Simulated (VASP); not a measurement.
# H2CSO2 in VASP: notebook

The runs below take H2CSO2 through single point, with PBE+D3(BJ).

All numbers are computed with VASP 6.6.1; they aren't measurements. Logs are shortened: lines on timing, memory, paths and dates and some standing lists are left out, and cuts for length are marked.

### 1 The cell of the first run

The cell holds a disordered packing, 36 atoms: a = 8.203 Å, b = 8.203 Å, c = 8.203 Å, α = 90.00°, β = 90.00°, γ = 90.00°.

### 2 Single point, PBE+D3(BJ)

INCAR reads:

```
SYSTEM = H2CSO2
ALGO     = Normal         ! electronic algorithm
EDIFF    = 1E-6           ! SCF threshold, eV
ENCUT    = 520            ! plane-wave cutoff, eV
GGA      = PE             ! functional
GGA_COMPAT= .FALSE.      
ISIF     = 2              ! what is computed and relaxed
ISMEAR   = -1             ! smearing method
IVDW     = 12             ! dispersion correction
LASPH    = .TRUE.         ! aspherical terms in the spheres
LCHARG   = .TRUE.         ! write CHGCAR
LELF     = .TRUE.         ! ELF
LREAL    = Auto         
LVHAR    = .TRUE.       
LWAVE    = .FALSE.        ! write WAVECAR
NBANDS   = 96             ! bands
NELM     = 120            ! most SCF steps
PREC     = Accurate       ! precision mode
SIGMA    = 0.05           ! smearing width, eV
```

KPOINTS reads:

```
k-points
0
G
  1 1 1
  0 0 0
```

POSCAR reads:

```
H2CSO2
1.0
    8.2031320000      0.0000000000      0.0000000000
    0.0000000000      8.2031320000      0.0000000000
    0.0000000000      0.0000000000      8.2031320000
C H S O
6 12 6 12
Direct
    0.3928621409      0.5795469340      0.2429437927
    0.5075378526      0.6829464648      0.1905247898
    0.8879291471      0.0553569051      0.1228067523
    0.8372899522     -0.0121417039     -0.0114590378
    0.6261267038      0.3075898328      0.4530220896
    0.5922981612      0.1842101285      0.5603957123
    0.3589604556      0.4696133135      0.1676310951
    0.3149163027      0.5937244457      0.3541330311
    0.5659301837      0.6595651515      0.0768974582
    0.5621755203      0.7928800853      0.2551708299
    0.9853187782      0.1400806424      0.1295602704
    0.8409227110      0.0146773208      0.2420660792
    0.8978156148      0.0293546416     -0.1177355186
    0.7494698366     -0.1107260008     -0.0152624632
    0.6918089335      0.2773087157      0.3379075212
    0.5833747403      0.4324323929      0.4700887417
    0.6518242057      0.0687542270      0.5358441142
    0.5465473431      0.2063114430      0.6816908469
    0.1791998471      0.3101864020      0.8045951229
   -0.1019122940      0.6797891342      0.5638821855
    0.4107821257      0.7829936176      0.7065715875
    0.2451990289      0.1880988871      0.4395516249
    0.0588555688      0.6847384633      0.0743374604
    0.6978310236      0.3490739878      0.9157599805
    0.3065414527      0.4324080120      0.8235634877
    0.1830154629      0.1581225317      0.8975108532
   -0.0994010580      0.8451040407      0.6299423196
    0.0515656703      0.5974425378      0.5327964977
    0.4745504522      0.8766773471      0.8380823325
    0.5379286838      0.7276489029      0.5899210204
    0.2393476053      0.2512820713      0.2755289077
    0.2391403674      0.0157378913      0.4690281712
    0.1106040961      0.7058035882     -0.0951222045
   -0.0473843405      0.5475713423      0.1152364731
    0.6007095826      0.2980568885      1.0505499607
    0.6733647587      0.5122068010      0.8502118459
```

Potentials or basis: VASP PAW PBE potentials, release 64 (C, H, S, O).

Launch:

```sh
$ cat potpaw_PBE.64/C/POTCAR potpaw_PBE.64/H/POTCAR potpaw_PBE.64/S/POTCAR potpaw_PBE.64/O/POTCAR > POTCAR
$ mpirun -np 1 vasp_gam > vasp.out
```

OUTCAR:

```text
SYSTEM = H2CSO2
   EDIFF = 1E-6
   ENCUT = 520
   GGA = PE
   ISIF = 2
   ISMEAR = -1
   IVDW = 12
   LASPH = .TRUE.
   LREAL = Auto
   NELM = 120
   PREC = Accurate
 IVDW          = 12

 ion  position               nearest neighbor table
   1  0.393  0.580  0.243-   8 1.12   7 1.13   2 1.34
   2  0.508  0.683  0.191-   9 1.07  10 1.14   1 1.34
   3  0.888  0.055  0.123-  11 1.06  12 1.10   4 1.30
   4  0.837  0.988  0.989-  13 1.06  14 1.08   3 1.30
   5  0.626  0.308  0.453-  16 1.09  15 1.12   6 1.37
   6  0.592  0.184  0.560-  18 1.08  17 1.08   5 1.37
   7  0.359  0.470  0.168-   1 1.13
   8  0.315  0.594  0.354-   1 1.12
   9  0.566  0.660  0.077-   2 1.07
  10  0.562  0.793  0.255-   2 1.14
  11  0.985  0.140  0.130-   3 1.06
  12  0.841  0.015  0.242-   3 1.10
  13  0.898  0.029  0.882-   4 1.06
  14  0.749  0.889  0.985-   4 1.08
  15  0.692  0.277  0.338-   5 1.12
  16  0.583  0.432  0.470-   5 1.09
  17  0.652  0.069  0.536-   6 1.08
  18  0.547  0.206  0.682-   6 1.08
  19  0.179  0.310  0.805-  25 1.46  26 1.46
  20  0.898  0.680  0.564-  28 1.45  27 1.46
  21  0.411  0.783  0.707-  29 1.42  30 1.49
  22  0.245  0.188  0.440-  32 1.44  31 1.44
  23  0.059  0.685  0.074-  34 1.46  33 1.46
  24  0.698  0.349  0.916-  35 1.43  36 1.46
  25  0.307  0.432  0.824-  19 1.46
  26  0.183  0.158  0.898-  19 1.46
  27  0.901  0.845  0.630-  20 1.46
  28  0.052  0.597  0.533-  20 1.45
  29  0.475  0.877  0.838-  21 1.42
  30  0.538  0.728  0.590-  21 1.49
  31  0.239  0.251  0.276-  22 1.44
  32  0.239  0.016  0.469-  22 1.44
  33  0.111  0.706  0.905-  23 1.46
  34  0.953  0.548  0.115-  23 1.46
  35  0.601  0.298  0.051-  24 1.43
  36  0.673  0.512  0.850-  24 1.46

  LATTYP: Found a simple cubic cell.
 ALAT       =     8.2031320000

  Lattice vectors:

 A1 = (   8.2031320000,   0.0000000000,   0.0000000000)
 A2 = (   0.0000000000,   8.2031320000,   0.0000000000)
 A3 = (   0.0000000000,   0.0000000000,   8.2031320000)

Analysis of symmetry for initial positions (statically):
=====================================================================
 Subroutine PRICEL returns:
 Original cell was already a primitive cell.

 Routine SETGRP: Setting up the symmetry group for a
 simple cubic supercell.

 Subroutine GETGRP returns: Found  1 space group operations
 (whereof  1 operations were pure point group operations)
 out of a pool of 48 trial point group operations.

The static configuration has the point symmetry C_1 .

Analysis of symmetry for dynamics (positions and initial velocities):
=====================================================================
 Subroutine PRICEL returns:
 Original cell was already a primitive cell.

 Routine SETGRP: Setting up the symmetry group for a
 simple cubic supercell.

 Subroutine GETGRP returns: Found  1 space group operations
 (whereof  1 operations were pure point group operations)
 out of a pool of 48 trial point group operations.

The dynamic configuration has the point symmetry C_1 .

 Subroutine INISYM returns: Found  1 space group operations
 (whereof  1 operations are pure point group operations),
 and found     1 'primitive' translations

----------------------------------------------------------------------------------------

                                     Primitive cell

  volume of cell :     552.0000

  direct lattice vectors                    reciprocal lattice vectors
     8.203132000  0.000000000  0.000000000     0.121904658  0.000000000  0.000000000
     0.000000000  8.203132000  0.000000000     0.000000000  0.121904658  0.000000000
     0.000000000  0.000000000  8.203132000     0.000000000  0.000000000  0.121904658

  length of vectors
     8.203132000  8.203132000  8.203132000     0.121904658  0.121904658  0.121904658

  position of ions in fractional coordinates (direct lattice)
     0.392862141  0.579546934  0.242943793
     0.507537853  0.682946465  0.190524790
     0.887929147  0.055356905  0.122806752
     0.837289952  0.987858296  0.988540962
     0.626126704  0.307589833  0.453022090
     0.592298161  0.184210128  0.560395712
[... 28 lines left out ...]
     0.600709583  0.298056888  0.050549961
     0.673364759  0.512206801  0.850211846

  ion indices of the primitive-cell ions
   primitive index   ion index
                 1           1
                 2           2
                 3           3
                 4           4
                 5           5
                 6           6
[... 28 lines left out ...]
                35          35
                36          36

----------------------------------------------------------------------------------------

 KPOINTS: k-points

Automatic generation of k-mesh.
 Grid dimensions read from file:
 generate k-points for:    1    1    1

 Generating k-lattice:

  Cartesian coordinates                     Fractional coordinates (reciprocal lattice)
     0.121904658  0.000000000  0.000000000     1.000000000  0.000000000  0.000000000
     0.000000000  0.121904658  0.000000000     0.000000000  1.000000000  0.000000000
     0.000000000  0.000000000  0.121904658     0.000000000  0.000000000  1.000000000

  Length of vectors
     0.121904658  0.121904658  0.121904658

  Shift w.r.t. Gamma in fractional coordinates (k-lattice)
     0.000000000  0.000000000  0.000000000

 Subroutine IBZKPT returns following result:
 ===========================================

 Found      1 irreducible k-points:

 Following reciprocal coordinates:
            Coordinates               Weight
  0.000000  0.000000  0.000000      1.000000
   k-points           NKPTS =      1   k-points in BZ     NKDIM =      1   number of bands    NBANDS=     96
   number of dos      NEDOS =    301   number of ions     NIONS =     36
   total plane-waves  NPLWV = 262144
   dimension x,y,z NGX =    64 NGY =   64 NGZ =   64
   dimension x,y,z NGXF=   128 NGYF=  128 NGZF=  128
   ions per type =               6  12   6  12
   NGX,Y,Z   is equivalent  to a cutoff of  12.97, 12.97, 12.97 a.u.
   NGXF,Y,Z  is equivalent  to a cutoff of  25.94, 25.94, 25.94 a.u.
 SYSTEM =  H2CSO2
   PREC   = accura    normal or accurate (medium, high low for compatibility)
   ISTART =      0    job   : 0-new  1-cont  2-samecut
   ICHARG =      2    charge: 1-file 2-atom 10-const
   ISPIN  =      1    spin polarized calculation?
   LNONCOLLINEAR =      F non collinear calculations
   LSORBIT =      F    spin-orbit coupling
   LASPH  =      T    aspherical Exc in radial PAW
   ENCUT  =  520.0 eV  38.22 Ry    6.18 a.u.  15.25 15.25 15.25*2*pi/ulx,y,z
   NELM   =    120;   NELMIN=  2; NELMDL= -5     # of ELM steps
   EDIFF  = 0.1E-05   stopping-criterion for ELM
   LREAL  =      T    real-space projection
   EDIFFG = 0.1E-04   stopping-criterion for IOM
   NSW    =      0    number of steps for IOM
   IBRION =     -1    ionic relax: 0-MD 1-quasi-New 2-CG
   NFREE  =      0    steps in history (QN), initial steepest desc. (CG)
   ISIF   =      2    stress and relaxation
   ISYM   =      2    0-nonsym 1-usesym 2-fastsym
   POTIM  = 0.5000    time-step for ionic-motion
   TEBEG  =    0.0;   TEEND  =   0.0 temperature during run
   PSTRESS=    0.0 pullay stress
   NELECT =     144.0000    total number of electrons
   NUPDOWN=      -1.0000    fix difference up-down
   EMIN   =  10.00;   EMAX   =-10.00  energy-range for DOS
   EFERMI =   0.00;   METHOD = LEGACY
   ISMEAR =    -1;   SIGMA  =   0.05  broadening in eV -4-tet -1-fermi 0-gaus
   EFERMI_NEDOS =   21; number of points for ismear=-14 and -15
   IALGO  =     38    algorithm
   IMIX   =      4    mixing-type and parameters
     AMIX     =   0.40;   BMIX     =  1.00
     AMIX_MAG =   1.60;   BMIX_MAG =  1.00
  volume/ion in A,a.u.               =      15.33       103.47
  Fermi-wavevector in a.u.,A,eV,Ry     =   1.046042  1.976734 14.887559  1.094205
  Thomas-Fermi vector in A             =   2.180864
   LORBIT       =      0    0 simple, 1 ext, 2 COOP (PROOUT), +10 PAW based schemes
   GGA     = PE    functional components
   LHFCALC =     F    Hartree Fock is set to
   AEXX    =    0.0000 exact exchange contribution
   IVDW    =    12    specifies the selected vdW correction
   LEPSILON=     F    determine dielectric tensor
   LRPA    =     F    only Hartree local field effects (RPA)
 non-spin polarized calculation
  energy-cutoff  :      520.00
  volume of cell :      552.00
 maximum number of plane-waves:      7398
 NGX is ok and might be reduce to    64
   NGX = 31   NGY = 31   NGZ = 31

 number of electron     144.0000004 magnetization

 Free energy of the ion-electron system (eV)
  ---------------------------------------------------
  ext. energy  EPLUGINS =         0.00000000
  ---------------------------------------------------
  free energy    TOTEN  =      -197.73910223 eV

  energy without entropy =     -197.73910222  energy(sigma->0) =     -197.73910222

 E-fermi :  -0.7634     XC(G=0):  -7.2175

 val. band max:       -1.7289373930   @ k =   0.0000   0.0000   0.0000
 cond. band min:       0.2025551461   @ k =   0.0000   0.0000   0.0000
 fundamental gap:      1.9314925391
 Fermi energy:        -0.7634295193

 k-point     1 :       0.0000    0.0000    0.0000
  band No.  band energies     occupation
      1     -24.0935      2.00000
      2     -23.9564      2.00000
      3     -23.8658      2.00000
      4     -23.6846      2.00000
      5     -23.5816      2.00000
      6     -23.5355      2.00000
[... 76 lines left out ...]
     83       4.2084      0.00000
     84       4.5622      0.00000
 [bands above 84 left out]

------------------------ aborting loop because EDIFF is reached ----------------------------------------

 Edisp (eV)   -2.54587

 E8    (eV) :    -0.7010

  FORCE on cell =-STRESS in cart. coord.  units (eV):
  Direction    XX          YY          ZZ          XY          YZ          ZX
  --------------------------------------------------------------------------------------
  -------------------------------------------------------------------------------------
  Total      -0.85891    -1.49989     3.95833    -0.74692     2.29539     2.06039
  in kB      -2.49299    -4.35343    11.48902    -2.16795     6.66236     5.98026
  external pressure =        1.55 kB  Pullay stress =        0.00 kB

 VOLUME and BASIS-vectors are now :
 -----------------------------------------------------------------------------
  energy-cutoff  :      520.00
  volume of cell :      552.00
      direct lattice vectors                 reciprocal lattice vectors
     8.203132000  0.000000000  0.000000000     0.121904658  0.000000000  0.000000000
     0.000000000  8.203132000  0.000000000     0.000000000  0.121904658  0.000000000
     0.000000000  0.000000000  8.203132000     0.000000000  0.000000000  0.121904658

 POSITION                                       TOTAL-FORCE (eV/Angst)
 -----------------------------------------------------------------------------------
      3.22270      4.75410      1.99290        -1.090476     -0.366616     -0.121193
      4.16340      5.60230      1.56290         0.408158      0.905438      1.129291
      7.28380      0.45410      1.00740        -0.262073     -0.542063      2.740217
      6.86840      8.10353      8.10913        -0.197648     -0.799910     -0.678139
      5.13620      2.52320      3.71620        -0.327088     -1.218502      0.383602
      4.85870      1.51110      4.59700         1.517121      1.418882     -1.321501
[... 28 lines left out ...]
      4.92770      2.44500      0.41467        -0.783511     -0.267403      0.906364
      5.52370      4.20170      6.97440         0.062433     -0.107877      0.046441
 -----------------------------------------------------------------------------------
    total drift:                               -0.013398     -0.013117      0.010912

  FREE ENERGIE OF THE ION-ELECTRON SYSTEM (eV)
  ---------------------------------------------------
  free  energy   TOTEN  =      -200.2849709235 eV

  energy  without entropy=     -200.2849709068  energy(sigma->0) =     -200.28497092
```

It used 130 s of CPU time on 1 thread of Intel Xeon 8481C, with other jobs on the host.

Results:

| Quantity | Value |
| --- | --- |
| Free energy | -200.2850 eV |
| Pressure | 0.2 GPa |
| Largest force | 2.806 eV/Å |
| Band gap on the k mesh | 1.93 eV |
| Dispersion energy per atom | -0.071 eV |

Forces on the atoms (eV/Å):
```
C   -1.090 -0.367 -0.121
C    0.408  0.905  1.129
C   -0.262 -0.542  2.740
C   -0.198 -0.800 -0.678
C   -0.327 -1.219  0.384
C    1.517  1.419 -1.322
H    0.425  1.022  0.506
H    0.824  0.058 -0.498
H    0.392 -0.240 -0.782
H   -1.013 -1.021 -0.272
H    0.649  0.865 -0.124
H    0.004  0.168 -0.156
H    0.129 -0.093 -1.341
H   -0.291  0.099 -0.215
H   -0.452  0.322  0.550
H    0.121  0.013  0.016
H   -0.317 -0.496  0.172
H   -0.563 -0.051  0.249
S   -0.332 -0.119  0.288
S   -0.252  0.546  0.234
S    1.194 -1.186 -2.045
S    0.229  0.918  0.237
S    0.287  0.280 -0.240
S    0.799  0.575 -0.993
O    0.050 -0.595  0.076
O    0.381  0.700 -0.378
O    0.177 -0.557 -0.400
O    0.177  0.025  0.007
O    0.120  0.982  1.356
O   -1.465  0.272  0.620
O   -0.260 -0.308 -0.243
O   -0.092 -0.951 -0.122
O   -0.449 -0.339  0.710
O    0.202  0.087 -0.298
O   -0.784 -0.267  0.906
O    0.062 -0.108  0.046
```

Levels at points of the mesh, in eV from the valence-band top:
```tsv
k point	band 69	band 70	band 71	band 72	band 73	band 74	band 75	band 76
(0.00, 0.00, 0.00)	-0.87	-0.64	-0.43	0.00	1.93	2.22	2.27	2.29
```

Caveat: the k points lie up to 0.77 Å⁻¹ apart.

### 3 Single point, PBE+D3(BJ)

INCAR reads:

```
SYSTEM = H2CSO2
PREC = Accurate ; ENCUT = 520
EDIFF = 1E-6 ; ISMEAR = -1
SIGMA = 0.05 ; LREAL = Auto
LASPH = .TRUE. ; NELM = 120
ALGO = Normal ; ISIF = 2
LWAVE = .FALSE. ; LCHARG = .TRUE.
GGA = PE ; IVDW = 12
LELF = .TRUE. ; LVHAR = .TRUE.
NBANDS = 96 ; GGA_COMPAT = .FALSE.
```

KPOINTS reads:

```
Automatic mesh
0
G
  1 1 1
  0 0 0
```

POSCAR reads:

```
H2CSO2
1.0
    8.2031320000      0.0000000000      0.0000000000
    0.0000000000      8.2031320000      0.0000000000
    0.0000000000      0.0000000000      8.2031320000
C H S O
6 12 6 12
Direct
    0.3785261532      0.6221038501      0.2565605430
    0.4186205952      0.7651711566      0.1828082250
    0.9096037952     -0.0438247245      0.1305111267
    0.8482369905     -0.0514193847     -0.0146041780
    0.6470455431      0.3413208516      0.5044170934
    0.6553594408      0.1854657465      0.5522646716
    0.4273002068      0.5006868108      0.2307655174
    0.2810755697      0.6334531737      0.3492202734
    0.5053923306      0.7877844706      0.0856380222
    0.3460263714      0.8775306797      0.2154421019
    1.0011054314      0.0507854805      0.1676798569
    0.8301097678     -0.0951100141      0.2285346621
    0.8865760054      0.0156647485     -0.1173941855
    0.7447765073     -0.1278292243     -0.0348281608
    0.7037921613      0.3829025304      0.3845970051
    0.5875438796      0.4337123918      0.5843743585
    0.7043529228      0.0957804897      0.4681626481
    0.5826433123      0.1358261698      0.6569198204
    0.2040318259      0.3081993561      0.8491390849
   -0.1218071342      0.6693662860      0.4928117699
    0.3759783458      0.8182606351      0.7337441358
    0.2462961708      0.1619015761      0.4238503050
    0.0767511726      0.6551278219      0.1047648630
    0.7430454612      0.3916187134      0.9432738617
    0.3483303694      0.3891440489      0.7723391505
    0.1211000871      0.1761644211      0.7656343943
   -0.1187838986      0.8465303252      0.5125237531
    0.0234300752      0.5834844545      0.5409763003
    0.4620430343      0.9397873885      0.8284396740
    0.4719538830      0.7239064299      0.6183248057
    0.1919388838      0.2265719971      0.2717864347
    0.2234512379     -0.0151161776      0.4361626754
    0.1185766607      0.6593213421     -0.0677546088
   -0.0096914203      0.5128650862      0.1707884257
    0.6581754384      0.3224256296      1.0811967917
    0.7099483466      0.5603713313      0.9141630294
```

Potentials or basis: VASP PAW PBE potentials, release 64 (C, H, S, O).

Launch:

```sh
$ cat potpaw_PBE.64/C/POTCAR potpaw_PBE.64/H/POTCAR potpaw_PBE.64/S/POTCAR potpaw_PBE.64/O/POTCAR > POTCAR
$ mpirun -np 1 vasp_gam > vasp.out
```

Run time: 74 s. Hardware: 1 thread of Intel Xeon 8481C, shared host; peak memory 0.57 GiB.

The run converged. Its results:

```yaml
Free_energy: -200.2203 eV
Pressure: 0.1 GPa
Largest_force: 3.584 eV/Å
Band_gap_on_the_k_mesh: 1.83 eV
Dispersion_energy_per_atom: -0.070 eV
```

Forces in eV/Å, atoms in the order of the input:
```
C   -0.303  1.255 -0.152
C   -0.890  0.148  0.565
C    0.082  1.467  3.269
C   -1.183 -0.434 -1.614
C    0.304  0.702 -0.212
C   -1.222 -0.226 -0.222
H    0.171  0.265 -0.033
H    0.555 -0.424 -0.078
H    0.302 -0.461 -0.006
H    0.674 -0.968 -0.121
H   -0.360 -1.015 -0.245
H    0.999  0.040 -0.287
H    0.733  0.568 -1.047
H   -0.621 -0.495 -0.306
H   -0.577 -0.403  1.254
H    0.261 -0.318 -0.658
H    0.312 -0.262  0.149
H    0.841  0.472 -0.399
S    1.716  1.239 -0.349
S   -0.251  1.151  0.184
S   -0.055 -0.450 -0.661
S    0.050 -1.511  0.836
S    0.008  0.565  0.426
S   -0.023 -0.723  0.438
O   -1.797 -1.280  0.776
O    0.152  0.046 -0.255
O   -0.165 -0.679 -0.020
O    0.488 -0.505  0.257
O    0.117  0.363  0.250
O   -0.107  0.105  0.236
O   -0.217  1.094 -1.293
O    0.362  0.580  0.513
O   -0.255 -0.653 -0.026
O    0.024  0.029 -0.699
O   -0.083 -0.521  0.180
O   -0.040  1.238 -0.651
```

Stress tensor (GPa, compression positive):
```
-0.52 -0.78  1.50
-0.78 -0.49  0.00
 1.50  0.00  1.28
```

Levels at points of the mesh, in eV from the valence-band top:
```csv
k point,band 69,band 70,band 71,band 72,band 73,band 74,band 75,band 76
"(0.00, 0.00, 0.00)",-1.01,-0.59,-0.36,0.00,1.83,2.21,2.26,2.33
```

Caveat: the k points lie up to 0.77 Å⁻¹ apart; the atoms stand as in a frame of molecular dynamics.

[end of part 1 of 2]
